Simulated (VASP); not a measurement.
# CoC2S2N2 (P1) in VASP: single point with r2SCAN

Aim: the single point of CoC2S2N2 with r2SCAN.

Program: VASP 6.6.1. These are calculated values, not measurements. Logs are shortened: lines on timing, memory, paths and dates and some standing lists are left out, and cuts for length are marked.

## 1. Starting point

The typed cell holds 7 atoms: a = 3.626 Å, b = 5.561 Å, c = 6.060 Å, α = 75.73°, β = 87.98°, γ = 108.48°.

The cell was built by a generator and needn't be a form met in nature.

## 2. Single point, r2SCAN

The input, POSCAR:

```
CoC2S2N2
1.0
    0.0175790000      3.6253190000     -0.0616260000
    5.2651300000     -1.7875110000      0.0666620000
    1.6874280000      0.1060910000     -5.8196490000
Co N C S
1 2 2 2
Direct
    0.9896430000      0.0022390000      0.9995870000
    0.8719560000      0.7243230000      0.8317900000
    0.1357250000      0.2657970000      0.1654050000
    0.7633130000      0.5292300000      0.7759380000
    0.2422930000      0.4757080000      0.2159010000
    0.6297180000      0.2468030000      0.7393000000
    0.3705480000      0.7608510000      0.2572030000
```

The input, INCAR.step1:

```
  PREC = Accurate
  ENCUT = 520
  ISMEAR = -1
  SIGMA = 0.0143
  LREAL = F
  LASPH = T
  NELM = 100
  NBANDS = 28
  GGA = PE
  ALGO = Normal
  EDIFF = 1E-4
  LWAVE = T
  LCHARG = F
```

The input, INCAR.step2:

```
  PREC = Accurate
  ENCUT = 520
  EDIFF = 1E-6
  ISMEAR = -1
  SIGMA = 0.0143
  LREAL = F
  LASPH = T
  NELM = 100
  ALGO = Normal
  ISIF = 2
  LWAVE = F
  LCHARG = F
  METAGGA = R2SCAN
  LMIXTAU = T
  NBANDS = 28
  ISTART = 1
```

The input, KPOINTS:

```
Automatic mesh
0
Gamma
  5 4 3
  0.5 0 0.5
```

Potentials or basis: VASP PAW PBE potentials, release 64 (Co, N, C, S).

The run is started by

```bash
cat potpaw_PBE.64/Co/POTCAR potpaw_PBE.64/N/POTCAR potpaw_PBE.64/C/POTCAR potpaw_PBE.64/S/POTCAR > POTCAR
cp INCAR.step1 INCAR
mpirun -np 1 vasp_std > vasp.out
cp INCAR.step2 INCAR
mpirun -np 1 vasp_std > vasp.out
```

OUTCAR:

```text
PREC = Accurate
   ENCUT = 520
   EDIFF = 1E-6
   ISMEAR = -1
   LREAL = F
   LASPH = T
   NELM = 100
   ISIF = 2
   METAGGA = R2SCAN
   ISTART = 1

 ion  position               nearest neighbor table
   1  0.990  0.002  1.000-   3 1.93   2 2.00   7 2.47   6 2.50   6 2.53   7 2.54
   2  0.872  0.724  0.832-   4 1.17   1 2.00
   3  0.136  0.266  0.165-   5 1.23   1 1.93
   4  0.763  0.529  0.776-   2 1.17   6 1.56
   5  0.242  0.476  0.216-   3 1.23   7 1.59
   6  0.630  0.247  0.739-   4 1.56   1 2.50   1 2.53
   7  0.371  0.761  0.257-   5 1.59   1 2.47   1 2.54

  LATTYP: Found a triclinic cell.
 ALAT       =     8.6581430528
 B/A-ratio  =     0.8791683164
 C/A-ratio  =     1.4470192411
 COS(alpha) =     0.0020624165
 COS(beta)  =     0.6718480072
 COS(gamma) =     0.7296697227

  Lattice vectors:

 A1 = (   3.6128600000,   5.3570360000,   5.7630590000)
 A2 = (   5.3002880000,   5.4631270000,  -0.0565900000)
 A3 = (  -3.3572770000,   3.4131370000,  11.5776720000)

Analysis of symmetry for initial positions (statically):
=====================================================================
 Subroutine PRICEL returns:
 Original cell was already a primitive cell.

 Routine SETGRP: Setting up the symmetry group for a
 triclinic supercell.

 Subroutine GETGRP returns: Found  1 space group operations
 (whereof  1 operations were pure point group operations)
 out of a pool of  2 trial point group operations.

The static configuration has the point symmetry C_1 .

Analysis of symmetry for dynamics (positions and initial velocities):
=====================================================================
 Subroutine PRICEL returns:
 Original cell was already a primitive cell.

 Routine SETGRP: Setting up the symmetry group for a
 triclinic supercell.

 Subroutine GETGRP returns: Found  1 space group operations
 (whereof  1 operations were pure point group operations)
 out of a pool of  2 trial point group operations.

The dynamic configuration has the point symmetry C_1 .

 Subroutine INISYM returns: Found  1 space group operations
 (whereof  1 operations are pure point group operations),
 and found     1 'primitive' translations

----------------------------------------------------------------------------------------

                                     Primitive cell

  volume of cell :     111.4544

  direct lattice vectors                    reciprocal lattice vectors
     0.017579000  3.625319000 -0.061626000     0.093272358  0.275930755  0.032074814
     5.265130000 -1.787511000  0.066662000     0.189239247  0.000015126  0.054870871
     1.687428000  0.106091000 -5.819649000     0.001179979 -0.002921740 -0.171542792

  length of vectors
     3.625885359  5.560686407  6.060279122     0.293029534  0.197033767  0.171571730

  position of ions in fractional coordinates (direct lattice)
     0.989643000  0.002239000  0.999587000
     0.871956000  0.724323000  0.831790000
     0.135725000  0.265797000  0.165405000
     0.763313000  0.529230000  0.775938000
     0.242293000  0.475708000  0.215901000
     0.629718000  0.246803000  0.739300000
     0.370548000  0.760851000  0.257203000

  ion indices of the primitive-cell ions
   primitive index   ion index
                 1           1
                 2           2
                 3           3
                 4           4
                 5           5
                 6           6
                 7           7

----------------------------------------------------------------------------------------

 KPOINTS: Automatic mesh

Automatic generation of k-mesh.
 Grid dimensions read from file:
 generate k-points for:    5    4    3

 Generating k-lattice:

  Cartesian coordinates                     Fractional coordinates (reciprocal lattice)
     0.018654472  0.055186151  0.006414963     0.200000000  0.000000000  0.000000000
     0.047309812  0.000003781  0.013717718     0.000000000  0.250000000  0.000000000
     0.000393326 -0.000973913 -0.057180931     0.000000000  0.000000000  0.333333333

  Length of vectors
     0.058605907  0.049258442  0.057190577

  Shift w.r.t. Gamma in fractional coordinates (k-lattice)
     0.500000000  0.000000000  0.500000000

 Subroutine IBZKPT returns following result:
 ===========================================

 Found     31 irreducible k-points:

 Following reciprocal coordinates:
            Coordinates               Weight
  0.100000 -0.000000  0.166667      2.000000
  0.300000 -0.000000  0.166667      2.000000
  0.500000 -0.000000  0.166667      2.000000
 -0.300000  0.000000  0.166667      2.000000
 -0.100000  0.000000  0.166667      2.000000
  0.100000  0.250000  0.166667      2.000000
[... 16 lines left out ...]
  0.500000 -0.000000  0.500000      1.000000
  0.100000  0.250000  0.500000      2.000000
 [... further k-points ...]
   k-points           NKPTS =     31   k-points in BZ     NKDIM =     31   number of bands    NBANDS=     28
   number of dos      NEDOS =    301   number of ions     NIONS =      7
   total plane-waves  NPLWV =  56448
   dimension x,y,z NGX =    28 NGY =   42 NGZ =   48
   dimension x,y,z NGXF=    56 NGYF=   84 NGZF=   96
   ions per type =               1   2   2   2
   NGX,Y,Z   is equivalent  to a cutoff of  12.84, 12.56, 13.17 a.u.
   NGXF,Y,Z  is equivalent  to a cutoff of  25.68, 25.11, 26.33 a.u.
 SYSTEM =  unknown system
   PREC   = accura    normal or accurate (medium, high low for compatibility)
   ISTART =      1    job   : 0-new  1-cont  2-samecut
   ICHARG =      0    charge: 1-file 2-atom 10-const
   ISPIN  =      1    spin polarized calculation?
   LNONCOLLINEAR =      F non collinear calculations
   LSORBIT =      F    spin-orbit coupling
   LASPH  =      T    aspherical Exc in radial PAW
   ENCUT  =  520.0 eV  38.22 Ry    6.18 a.u.   6.74 10.34 11.27*2*pi/ulx,y,z
   NELM   =    100;   NELMIN=  2; NELMDL=  0     # of ELM steps
   EDIFF  = 0.1E-05   stopping-criterion for ELM
   LREAL  =      F    real-space projection
   EDIFFG = 0.1E-04   stopping-criterion for IOM
   NSW    =      0    number of steps for IOM
   IBRION =     -1    ionic relax: 0-MD 1-quasi-New 2-CG
   NFREE  =      0    steps in history (QN), initial steepest desc. (CG)
   ISIF   =      2    stress and relaxation
   ISYM   =      2    0-nonsym 1-usesym 2-fastsym
   POTIM  = 0.5000    time-step for ionic-motion
   TEBEG  =    0.0;   TEEND  =   0.0 temperature during run
   PSTRESS=    0.0 pullay stress
   NELECT =      39.0000    total number of electrons
   NUPDOWN=      -1.0000    fix difference up-down
   EMIN   =  10.00;   EMAX   =-10.00  energy-range for DOS
   EFERMI =   0.00;   METHOD = LEGACY
   ISMEAR =    -1;   SIGMA  =   0.01  broadening in eV -4-tet -1-fermi 0-gaus
   EFERMI_NEDOS =   21; number of points for ismear=-14 and -15
   IALGO  =     38    algorithm
   IMIX   =      4    mixing-type and parameters
     AMIX     =   0.40;   BMIX     =  1.00
     AMIX_MAG =   1.60;   BMIX_MAG =  1.00
  volume/ion in A,a.u.               =      15.92       107.45
  Fermi-wavevector in a.u.,A,eV,Ry     =   1.153623  2.180032 18.107264  1.330846
  Thomas-Fermi vector in A             =   2.290266
   LORBIT       =      0    0 simple, 1 ext, 2 COOP (PROOUT), +10 PAW based schemes
   METAGGA = R2SCAN    functional components
   LHFCALC =     F    Hartree Fock is set to
   AEXX    =    0.0000 exact exchange contribution
   IVDW    =     0    specifies the selected vdW correction
   LEPSILON=     F    determine dielectric tensor
   LRPA    =     F    only Hartree local field effects (RPA)
 non-spin polarized calculation
  energy-cutoff  :      520.00
  volume of cell :      111.45
 maximum number of plane-waves:      3014
   NGX = 13   NGY = 21   NGZ = 23

 number of electron      39.0000003 magnetization

 Free energy of the ion-electron system (eV)
  ---------------------------------------------------
  ext. energy  EPLUGINS =         0.00000000
  ---------------------------------------------------
  free energy    TOTEN  =       -65.41291496 eV

  energy without entropy =      -65.40621670  energy(sigma->0) =      -65.40956583

 E-fermi :   3.1408     XC(G=0):  -9.6140

 val. band max:        3.1313582111   @ k =  -0.1000   0.2500   0.1667
 cond. band min:       3.1505563449   @ k =   0.1000  -0.2500   0.1667
 fundamental gap:      0.0191981338
 Fermi energy:         3.1407638404

 k-point     1 :       0.1000   -0.0000    0.1667
  band No.  band energies     occupation
      1     -17.2929      2.00000
      2     -16.5495      2.00000
      3     -13.5000      2.00000
      4     -13.3084      2.00000
      5      -6.8551      2.00000
      6      -5.9667      2.00000
[... 20 lines left out ...]
     27       8.5302      0.00000
     28       9.3368      0.00000

 k-point     2 :       0.3000   -0.0000    0.1667
  band No.  band energies     occupation
      1     -17.1839      2.00000
      2     -16.5360      2.00000
      3     -13.4276      2.00000
      4     -13.2564      2.00000
      5      -6.4027      2.00000
      6      -5.7123      2.00000
[... 20 lines left out ...]
     27       8.9970      0.00000
     28       9.8261      0.00000

 k-point     3 :       0.5000   -0.0000    0.1667
  band No.  band energies     occupation
      1     -17.1090      2.00000
      2     -16.5341      2.00000
      3     -13.3617      2.00000
      4     -13.2435      2.00000
      5      -5.9772      2.00000
      6      -5.5822      2.00000
[... 20 lines left out ...]
     27       9.2715      0.00000
     28      10.0006      0.00000

 k-point     4 :      -0.3000    0.0000    0.1667
  band No.  band energies     occupation
      1     -17.1800      2.00000
      2     -16.5398      2.00000
      3     -13.4137      2.00000
      4     -13.2760      2.00000
      5      -6.4254      2.00000
      6      -5.6650      2.00000
[... 20 lines left out ...]
     27       9.1011      0.00000
     28      10.2977      0.00000

 k-point     5 :      -0.1000    0.0000    0.1667
  band No.  band energies     occupation
      1     -17.2905      2.00000
      2     -16.5519      2.00000
      3     -13.4860      2.00000
      4     -13.3266      2.00000
      5      -6.8576      2.00000
      6      -5.9473      2.00000
[... 20 lines left out ...]
     27       8.5371      0.00000
     28       9.4303      0.00000

 k-point     6 :       0.1000    0.2500    0.1667
  band No.  band energies     occupation
      1     -17.2557      2.00000
      2     -16.5330      2.00000
      3     -13.6646      2.00000
      4     -13.3335      2.00000
      5      -6.1888      2.00000
      6      -5.7391      2.00000
[... 463 lines left out ...]
      5      -6.8632      2.00000
      6      -5.9538      2.00000
[... 20 lines left out ...]
     27       8.7170      0.00000
     28       9.5449      0.00000

 k-point    22 :       0.3000    0.0000    0.5000
  band No.  band energies     occupation
      1     -17.1732      2.00000
      2     -16.5457      2.00000
      3     -13.4561      2.00000
      4     -13.2338      2.00000
      5      -6.4316      2.00000
      6      -5.6847      2.00000
[... 20 lines left out ...]
     27       9.2104      0.00000
     28      10.3558      0.00000

 k-point    23 :       0.5000   -0.0000    0.5000
  band No.  band energies     occupation
      1     -17.1086      2.00000
      2     -16.5330      2.00000
      3     -13.3638      2.00000
      4     -13.2406      2.00000
      5      -5.9950      2.00000
      6      -5.5416      2.00000
[... 20 lines left out ...]
     27       9.4514      0.00000
     28      10.0045      0.00000

 k-point    24 :       0.1000    0.2500    0.5000
  band No.  band energies     occupation
      1     -17.2381      2.00000
      2     -16.5495      2.00000
      3     -13.7257      2.00000
      4     -13.2810      2.00000
      5      -6.2246      2.00000
      6      -5.6482      2.00000
[... 20 lines left out ...]
     27       8.8554      0.00000
     28       9.7941      0.00000

 [... further k-points ...]

------------------------ aborting loop because EDIFF is reached ----------------------------------------

  FORCE on cell =-STRESS in cart. coord.  units (eV):
  Direction    XX          YY          ZZ          XY          YZ          ZX
  --------------------------------------------------------------------------------------
  -------------------------------------------------------------------------------------
  Total       -3.6249303     -2.0601066     -2.5679823     -0.3578454      0.2621958      1.1773245
  in kB      -52.1090354    -29.6144093    -36.9152150     -5.1440924      3.7691121     16.9242547
  external PRESSURE =     -39.5462199 kB  Pullay stress =       0.0000000 kB

 VOLUME and BASIS-vectors are now :
 -----------------------------------------------------------------------------
  energy-cutoff  :      520.00
  volume of cell :      111.45
      direct lattice vectors                 reciprocal lattice vectors
     0.017579000  3.625319000 -0.061626000     0.093272358  0.275930755  0.032074814
     5.265130000 -1.787511000  0.066662000     0.189239247  0.000015126  0.054870871
     1.687428000  0.106091000 -5.819649000     0.001179979 -0.002921740 -0.171542792

 POSITION                                       TOTAL-FORCE (eV/Angst)
 -----------------------------------------------------------------------------------
      1.71592      3.68982     -5.87808        -0.220865      0.310692      0.121989
      5.23257      1.95463     -4.84618         1.961430     -0.190118     -0.382448
      1.68095      0.03448     -0.95324         3.633824     -0.082989     -0.859220
      4.10922      1.90357     -4.52745         2.290026      0.157686     -0.993632
      2.87324      0.05096     -1.23969        -6.129876     -0.182504      1.789550
      2.55804      1.92020     -4.32482        -3.337332     -0.098781      0.213729
      4.44650      0.01061     -1.46895         1.802792      0.086013      0.110032
 -----------------------------------------------------------------------------------
    total drift:                               -0.003954      0.000007      0.000689

  FREE ENERGIE OF THE ION-ELECTRON SYSTEM (eV)
  ---------------------------------------------------
  free  energy   TOTEN  =       -65.4129149559 eV

  energy  without entropy=      -65.4062167038  energy(sigma->0) =      -65.40956583
```

Wall time 2.8 min (1 thread of Intel Xeon 6975P-C (Granite Rapids), shared host); peak memory 0.29 GiB.

Results:

```yaml
Free_energy: -65.4129 eV
Pressure: -4.0 GPa
Largest_force: 6.388 eV/Å
Band_gap_on_the_k_mesh: none (metal or under the smearing width)
```

Forces in eV/Å, atoms in the order of the input:
```
Co  -0.221  0.311  0.122
N    1.961 -0.190 -0.382
N    3.634 -0.083 -0.859
C    2.290  0.158 -0.994
C   -6.130 -0.183  1.790
S   -3.337 -0.099  0.214
S    1.803  0.086  0.110
```

Stress tensor (GPa, compression positive):
```
-5.21 -0.51  1.69
-0.51 -2.96  0.38
 1.69  0.38 -3.69
```

Caveat: the k mesh is coarse (spacing up to 0.37 Å⁻¹), so the values aren't converged; the standard files for N, O and F lose accuracy on very short bonds; the PAW data sets were made with another functional, which shifts forces and pressure a little; the run has no spin polarisation.
